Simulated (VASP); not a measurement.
```yaml
crystal:
  lattice:
    - [0.00000, 2.16572, 2.16572]
    - [2.16572, 0.00000, 2.16572]
    - [2.16572, 2.16572, 0.00000]
  atoms:
    - { symbol: Ti, position: [0.01453, 0.00129, 0.97900] }
    - { symbol: C, position: [0.48547, 0.49871, 0.52100] }
```

Calculation: PBE GGA, VASP's PBE PAW potentials (set 64) (plane waves; VASP 6.6.1). Numerical set-up: 400 eV cut-off, 11×11×11 Γ-centred mesh, Fermi-Dirac smearing of 0.050 eV, potentials Ti_sv C.

Question: What does the run give for the energy per atom (σ→0), largest force?

Answer: 
* **energy per atom (σ→0)**: -9.324 eV/atom
* **largest force**: 0.992 eV/Å

Only differences to runs with the same potentials and settings are physical.

The structure comes from a computed database's TiC entry; how it stands against other phases isn't given here. The cell was not relaxed at this level, atoms are displaced from their ideal sites.
